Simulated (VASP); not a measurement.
# TlB (F-43m) in VASP: notebook, part 2 of 3

VASP 6.6.1. Earlier steps stand in the parts before.

## (4) Relaxation of cell and atoms, PBE, target pressure 10 GPa, at which the enthalpy is minimised

INCAR

```
SYSTEM = TlB
PREC = Accurate
ENCUT = 600
EDIFF = 1E-6
ISMEAR = -1
SIGMA = 0.05
LREAL = .FALSE.
LASPH = .TRUE.
NELM = 60
ALGO = Normal
ISIF = 3
LWAVE = .FALSE.
LCHARG = .FALSE.
GGA = PE
IBRION = 2
NSW = 60
EDIFFG = -0.02
PSTRESS = 100
```

KPOINTS

```
Automatic mesh
0
G
  8 8 8
  0 0 0
```

POSCAR

```
TlB
1.0
    0.0000000000      2.9122838200      2.9122838200
    2.9122838200      0.0000000000      2.9122838200
    2.9122838200      2.9122838200      0.0000000000
Tl B
1 1
Direct
    0.7500000000      0.7500000000      0.7500000000
    0.0000000000      0.0000000000      0.0000000000
```

Potentials or basis: VASP PAW PBE potentials, release 64 (Tl_d, B).

On the command line:

```bash
$ cat potpaw_PBE.64/Tl_d/POTCAR potpaw_PBE.64/B/POTCAR > POTCAR
$ mpirun -np 1 vasp_std > vasp.out
```

OUTCAR:

```text
SYSTEM = TlB
   PREC = Accurate
   ENCUT = 600
   EDIFF = 1E-6
   ISMEAR = -1
   LREAL = .FALSE.
   LASPH = .TRUE.
   NELM = 60
   ISIF = 3
   GGA = PE
   IBRION = 2
   NSW = 60
   EDIFFG = -0.02
   PSTRESS = 100

 ion  position               nearest neighbor table
   1  0.750  0.750  0.750-   2 2.52   2 2.52   2 2.52   2 2.52
   2  0.000  0.000  0.000-   1 2.52   1 2.52   1 2.52   1 2.52

  LATTYP: Found a face centered cubic cell.
 ALAT       =     5.8245676400

  Lattice vectors:

 A1 = (   0.0000000000,   2.9122838200,   2.9122838200)
 A2 = (   2.9122838200,   0.0000000000,   2.9122838200)
 A3 = (   2.9122838200,   2.9122838200,   0.0000000000)

Analysis of symmetry for initial positions (statically):
=====================================================================
 Subroutine PRICEL returns:
 Original cell was already a primitive cell.

 Routine SETGRP: Setting up the symmetry group for a
 face centered cubic supercell.

 Subroutine GETGRP returns: Found 24 space group operations
 (whereof 24 operations were pure point group operations)
 out of a pool of 48 trial point group operations.

The static configuration has the point symmetry T_d .

Analysis of symmetry for dynamics (positions and initial velocities):
=====================================================================
 Subroutine PRICEL returns:
 Original cell was already a primitive cell.

 Routine SETGRP: Setting up the symmetry group for a
 face centered cubic supercell.
[... 147 lines left out ...]

 Free energy of the ion-electron system (eV)
  ---------------------------------------------------
  ext. energy  EPLUGINS =         0.00000000
  ---------------------------------------------------
  free energy    TOTEN  =        -5.74312381 eV

  energy without entropy =       -5.73088636  energy(sigma->0) =       -5.73700509

 E-fermi :   3.0516     XC(G=0):  -9.0148

 val. band max:        2.9598057831   @ k =  -0.3750   0.1250   0.0000
 cond. band min:       3.0934721121   @ k =   0.5000   0.1250   0.0000
 fundamental gap:      0.1336663290
 Fermi energy:         3.0516330215

 k-point     1 :       0.0000    0.0000    0.0000
  band No.  band energies     occupation
      1      -7.9547      2.00000
      2      -7.9547      2.00000
      3      -7.9547      2.00000
      4      -7.7260      2.00000
      5      -7.7260      2.00000
      6      -6.2901      2.00000
      7       5.0682      0.00000
      8       5.1126      0.00000
      9       5.1126      0.00000
     10       5.1126      0.00000
     11       9.1754      0.00000
     12       9.1754      0.00000
[... 420 lines left out ...]
--------------------------------------- Ionic step        3  -------------------------------------------

 number of electron      16.0000001 magnetization

 Free energy of the ion-electron system (eV)
  ---------------------------------------------------
  ext. energy  EPLUGINS =         0.00000000
  ---------------------------------------------------
  free energy    TOTEN  =        -5.80352564 eV

  energy without entropy =       -5.79250976  energy(sigma->0) =       -5.79801770

 E-fermi :   5.8576     XC(G=0): -10.4547

 val. band max:        5.8548052267   @ k =  -0.3750   0.1250   0.0000
 cond. band min:       5.8734233440   @ k =   0.3750   0.2500   0.0000
 fundamental gap:      0.0186181173
 Fermi energy:         5.8576485838

 k-point     1 :       0.0000    0.0000    0.0000
  band No.  band energies     occupation
      1      -5.8400      2.00000
      2      -5.8400      2.00000
      3      -5.8400      2.00000
      4      -5.4853      2.00000
      5      -5.3095      2.00000
      6      -5.3095      2.00000
      7       8.7568      0.00000
      8       8.7568      0.00000
      9       8.7568      0.00000
     10      10.1858      0.00000
     11      13.3044      0.00000
     12      13.3044      0.00000
[... 378 lines left out ...]
  energy  without entropy=       -5.7925097619  energy(sigma->0) =       -5.79801770

  enthalpy is  TOTEN    =        -3.5491321651 eV   P V=        2.2543934775

 reached required accuracy - stopping structural energy minimisation
```

OSZICAR:

```text
N       E                     dE             d eps       ncg     rms          rms(c)
DAV:   1     0.644188334391E+02    0.64419E+02   -0.89180E+03   696   0.135E+03
DAV:   2    -0.444138735540E+01   -0.68860E+02   -0.66191E+02   812   0.240E+02
DAV:   3    -0.598611056435E+01   -0.15447E+01   -0.15351E+01   828   0.319E+01
[... 28 lines left out ...]
DAV:   5    -0.580355614803E+01    0.12213E-02   -0.61971E-03   728   0.103E+00    0.140E-01
DAV:   6    -0.580353257263E+01    0.23575E-04   -0.55538E-04   756   0.200E-01    0.241E-02
DAV:   7    -0.580353329484E+01   -0.72222E-06   -0.21790E-05   764   0.392E-02    0.230E-02
DAV:   8    -0.580352566827E+01    0.76266E-05   -0.18211E-05   712   0.545E-02    0.120E-03
DAV:   9    -0.580352564262E+01    0.25651E-07   -0.64423E-07   368   0.903E-03
   3 F= -.35491322E+01 E0= -.35436242E+01  d E =-.889342E+00
```

Run time: 32 s. Hardware: 1 thread of Intel Xeon 6975P-C (Granite Rapids), shared host; peak memory 0.21 GiB.

What came out:

```yaml
Free_energy: -5.8035 eV
Relaxed_volume: 18.06 Å³/atom
Relaxed_cell: a = 3.710 Å, b = 3.710 Å, c = 3.710 Å, α = 60.00°, β = 60.00°, γ = 60.00°
Space_group_after_relaxing_to_0.05_Å: F-43m (No. 216)
Energy_change_on_relaxing_the_enthalpy_is_what_falls: -30.2 meV/atom
Ionic_steps: 3
Pressure_after_relaxing: 9.8 GPa
Band_gap_on_the_k_mesh: none (metal or under the smearing width)
```

The path:
```tsv
step	energy change (eV)	largest force (eV/Å)	pressure (GPa)	volume (Å³)
1	0.0000	0.0000	-6.41	49.40
2	0.1783	0.0000	19.22	33.43
3	-0.0604	0.0000	9.85	36.12
```

Final structure:
```yaml
crystal:
  lattice:
    - [0.00000, 2.62364, 2.62364]
    - [2.62364, 0.00000, 2.62364]
    - [2.62364, 2.62364, 0.00000]
  atoms:
    - { symbol: Tl, position: [0.75000, 0.75000, 0.75000] }
    - { symbol: B, position: [0.00000, 0.00000, 0.00000] }
```

Levels at points of the mesh, in eV from the Fermi level:
| k point | band 4 | band 5 | band 6 | band 7 | band 8 | band 9 | band 10 | band 11 | band 12 |
| --- | --- | --- | --- | --- | --- | --- | --- | --- | --- |
| (0.00, 0.00, 0.00) | -11.34 | -11.17 | -11.17 | 2.90 | 2.90 | 2.90 | 4.33 | 7.45 | 7.45 |
| (0.50, 0.00, 0.00) | -11.07 | -11.07 | -7.64 | -5.58 | 1.20 | 1.20 | 4.66 | 8.43 | 8.43 |
| (0.50, 0.50, 0.00) | -11.19 | -11.01 | -6.03 | -5.63 | -1.04 | -1.04 | 4.47 | 4.75 | 10.90 |

Caveat: the cell is relaxed towards a set pressure, so the enthalpy falls and the energy may rise; the volume moved by over 15 % at a fixed basis, so the end points are rough. Spin-orbit coupling is left out, which matters for the levels of Tl.

## (5) Relaxation of cell and atoms, PBE, target pressure 20 GPa, at which the enthalpy is minimised

Changes to INCAR since step 4:

```diff
@@ -17,2 +17,2 @@
 EDIFFG = -0.02
-PSTRESS = 100
+PSTRESS = 200
```

KPOINTS is that of step 4.

POSCAR is that of step 4.

Potentials or basis: VASP PAW PBE potentials, release 64 (Tl_d, B).

On the command line:

```bash
$ cat potpaw_PBE.64/Tl_d/POTCAR potpaw_PBE.64/B/POTCAR > POTCAR
$ mpirun -np 1 vasp_std > vasp.out
```

OUTCAR:

```text
SYSTEM = TlB
   PREC = Accurate
   ENCUT = 600
   EDIFF = 1E-6
   ISMEAR = -1
   LREAL = .FALSE.
   LASPH = .TRUE.
   NELM = 60
   ISIF = 3
   GGA = PE
   IBRION = 2
   NSW = 60
   EDIFFG = -0.02
   PSTRESS = 200

 ion  position               nearest neighbor table
   1  0.750  0.750  0.750-   2 2.52   2 2.52   2 2.52   2 2.52
   2  0.000  0.000  0.000-   1 2.52   1 2.52   1 2.52   1 2.52

  LATTYP: Found a face centered cubic cell.
 ALAT       =     5.8245676400

  Lattice vectors:

 A1 = (   0.0000000000,   2.9122838200,   2.9122838200)
 A2 = (   2.9122838200,   0.0000000000,   2.9122838200)
 A3 = (   2.9122838200,   2.9122838200,   0.0000000000)

Analysis of symmetry for initial positions (statically):
=====================================================================
 Subroutine PRICEL returns:
 Original cell was already a primitive cell.

[... 161 lines left out ...]

 number of electron      16.0000000 magnetization

 Free energy of the ion-electron system (eV)
  ---------------------------------------------------
  ext. energy  EPLUGINS =         0.00000000
  ---------------------------------------------------
  free energy    TOTEN  =        -5.74312381 eV

  energy without entropy =       -5.73088636  energy(sigma->0) =       -5.73700509

 E-fermi :   3.0516     XC(G=0):  -9.0148

 val. band max:        2.9598057831   @ k =  -0.3750   0.1250   0.0000
 cond. band min:       3.0934721121   @ k =   0.5000   0.1250   0.0000
 fundamental gap:      0.1336663290
 Fermi energy:         3.0516330215
[... 956 lines left out ...]
--------------------------------------- Ionic step        7  -------------------------------------------

 number of electron      16.0000001 magnetization

 Free energy of the ion-electron system (eV)
  ---------------------------------------------------
  ext. energy  EPLUGINS =         0.00000000
  ---------------------------------------------------
  free energy    TOTEN  =        -5.54216779 eV

  energy without entropy =       -5.53254895  energy(sigma->0) =       -5.53735837

 E-fermi :   6.7684     XC(G=0): -10.8608

 val. band max:        6.7569738851   @ k =   0.3750   0.2500   0.0000
 cond. band min:       6.8175355447   @ k =  -0.3750   0.1250   0.0000
 fundamental gap:      0.0605616596
 Fermi energy:         6.7684152332
[... 393 lines left out ...]
  energy  without entropy=       -5.5325489517  energy(sigma->0) =       -5.53735837

  enthalpy is  TOTEN    =        -1.3921998295 eV   P V=        4.1499679591

 reached required accuracy - stopping structural energy minimisation
```

OSZICAR:

```text
N       E                     dE             d eps       ncg     rms          rms(c)
DAV:   1     0.644188334391E+02    0.64419E+02   -0.89180E+03   696   0.135E+03
DAV:   2    -0.444138735540E+01   -0.68860E+02   -0.66191E+02   812   0.240E+02
DAV:   3    -0.598611056435E+01   -0.15447E+01   -0.15351E+01   828   0.319E+01
[... 65 lines left out ...]
DAV:   2    -0.554254178964E+01    0.29893E-02   -0.58464E-03   700   0.998E-01    0.126E-01
DAV:   3    -0.554218058175E+01    0.36121E-03   -0.11531E-03   716   0.409E-01    0.104E-01
DAV:   4    -0.554216896559E+01    0.11616E-04   -0.90036E-05   712   0.816E-02    0.161E-02
DAV:   5    -0.554216858994E+01    0.37565E-06   -0.30834E-05   708   0.750E-02    0.150E-02
DAV:   6    -0.554216778861E+01    0.80133E-06   -0.42856E-06   700   0.255E-02
   7 F= -.13921998E+01 E0= -.13873904E+01  d E =-.297602E-03
```

CONTCAR:

```text
TlB
   1.00000000000000
    -0.0000000000000000    2.5521044506895438    2.5521044506895438
     2.5521044506895438    0.0000000000000000    2.5521044506895438
     2.5521044506895438    2.5521044506895438   -0.0000000000000000
  Tl              B
     1     1
Direct
     0.7500000000000000    0.7500000000000000    0.7500000000000000
     0.0000000000000000    0.0000000000000000    0.0000000000000000

  0.00000000E+00  0.00000000E+00  0.00000000E+00
  0.00000000E+00  0.00000000E+00  0.00000000E+00
```

It took 67 s on 1 thread of Intel Xeon 6975P-C (Granite Rapids), shared host; peak memory 0.23 GiB.

Results:

| Quantity | Value |
| --- | --- |
| Free energy | -5.5422 eV |
| Relaxed volume | 16.62 Å³/atom |
| Relaxed cell | a = 3.609 Å, b = 3.609 Å, c = 3.609 Å, α = 60.00°, β = 60.00°, γ = 60.00° |
| Space group after relaxing (to 0.05 Å) | F-43m (No. 216) |
| Energy change on relaxing (the enthalpy is what falls) | +100.5 meV/atom |
| Ionic steps | 7 |
| Pressure after relaxing | 20.0 GPa |
| Band gap on the k mesh | none (metal or under the smearing width) |

Step by step:
| step | energy change (eV) | largest force (eV/Å) | pressure (GPa) | volume (Å³) |
| --- | --- | --- | --- | --- |
| 1 | 0.0000 | 0.0000 | -6.41 | 49.40 |
| 2 | 2.3327 | 0.0000 | 82.13 | 25.63 |
| 3 | 0.1400 | 0.0000 | 17.85 | 33.76 |
| 4 | 0.1849 | 0.0000 | 19.45 | 33.38 |
| 5 | 0.2198 | 0.0000 | 20.65 | 33.10 |
| 6 | 0.1822 | 0.0000 | 19.33 | 33.40 |
| 7 | 0.2010 | 0.0000 | 20.04 | 33.24 |

Final structure:
```xyz
2
Lattice="0.0000 2.5521 2.5521 2.5521 0.0000 2.5521 2.5521 2.5521 0.0000" Properties=species:S:1:pos:R:3 pbc="T T T"
Tl    3.8282    3.8282    3.8282
B     0.0000    0.0000    0.0000
```

Levels at points of the mesh, in eV from the Fermi level:
| k point | band 5 | band 6 | band 7 | band 8 | band 9 | band 10 | band 11 | band 12 |
| --- | --- | --- | --- | --- | --- | --- | --- | --- |
| (0.00, 0.00, 0.00) | -11.33 | -11.33 | 3.19 | 3.19 | 3.19 | 4.87 | 7.84 | 7.84 |
| (0.50, 0.00, 0.00) | -11.22 | -7.81 | -5.97 | 1.29 | 1.29 | 5.20 | 8.87 | 8.87 |
| (0.50, 0.50, 0.00) | -11.14 | -6.18 | -5.79 | -1.19 | -1.19 | 4.79 | 5.10 | 11.47 |

Caveat: the cell is relaxed towards a set pressure, so the enthalpy falls and the energy may rise; the volume moved by over 15 % at a fixed basis, so the end points are rough.

[end of part 2 of 3]
